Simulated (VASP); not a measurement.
A convergence study with VASP on Li$_{2}$O (antifluorite): a few settings are varied, all else stays as given below, so the limit is that of these other settings. The cell's lengths are 1 % over those of the tabulated start and one atom is moved, so it is off equilibrium.

```xyz
3
Lattice="0.0000 2.3331 2.3331 2.3331 0.0000 2.3331 2.3331 2.3331 0.0000" Properties=species:S:1:pos:R:3 pbc="T T T"
Li     1.1665     1.1665     1.1665
Li     3.4996     3.4996     3.4996
O      0.0606     0.0000     0.0000
```

All values below come from PBE GGA, VASP's PBE PAW potentials (set 64) (plane waves; VASP). The last row used: LREAL = Auto, 700 eV cut-off, 7×7×7 Γ-centred mesh, Gaussian smearing of 0.050 eV, potentials Li_sv O.

Gaps are read on the run's mesh, which can miss a band edge.

```
setting                                        E (eV/atom)  pressure (GPa)  largest force (eV/Å)  gap on the mesh (eV)  plane waves
---------------------------------------------  -----------  --------------  --------------------  --------------------  -----------
ENCUT = 400, LREAL = .FALSE., PREC = Normal        -4.8013           -9.62                 0.331                 5.032          471
ENCUT = 500, LREAL = .FALSE., PREC = Normal        -4.7789           -2.03                 0.279                 5.050          656
ENCUT = 600, LREAL = .FALSE., PREC = Normal        -4.7796           -2.11                 0.279                 5.049          869
ENCUT = 700, LREAL = .FALSE., PREC = Normal        -4.7811           -2.27                 0.277                 5.045         1078
ENCUT = 500, LREAL = .FALSE., PREC = Accurate      -4.7787           -2.05                 0.279                 5.050          656
ENCUT = 600, LREAL = .FALSE., PREC = Accurate      -4.7795           -2.12                 0.279                 5.049          869
ENCUT = 400, LREAL = Auto, PREC = Normal           -4.8004           -9.56                 0.333                 5.032          471
ENCUT = 500, LREAL = Auto, PREC = Normal           -4.7782           -1.92                 0.278                 5.050          656
ENCUT = 600, LREAL = Auto, PREC = Normal           -4.7811           -1.18                 0.279                 5.044          869
ENCUT = 700, LREAL = Auto, PREC = Normal           -4.7797           -2.17                 0.275                 5.050         1078
ENCUT = 400, LREAL = Auto, PREC = Accurate         -4.7991           -9.77                 0.331                 5.030          471
ENCUT = 500, LREAL = Auto, PREC = Accurate         -4.7782           -2.06                 0.282                 5.050          656
ENCUT = 600, LREAL = Auto, PREC = Accurate         -4.7802           -2.04                 0.279                 5.048          869
ENCUT = 700, LREAL = Auto, PREC = Accurate         -4.7819           -2.10                 0.279                 5.045         1078
```

Left out are rungs that failed or repeat a setting and relaxations that didn't move; long series are thinned to 24 rows.

The compound is Li2O in the antifluorite structure. The cell was not relaxed at this level, it is distorted from the ideal structure.
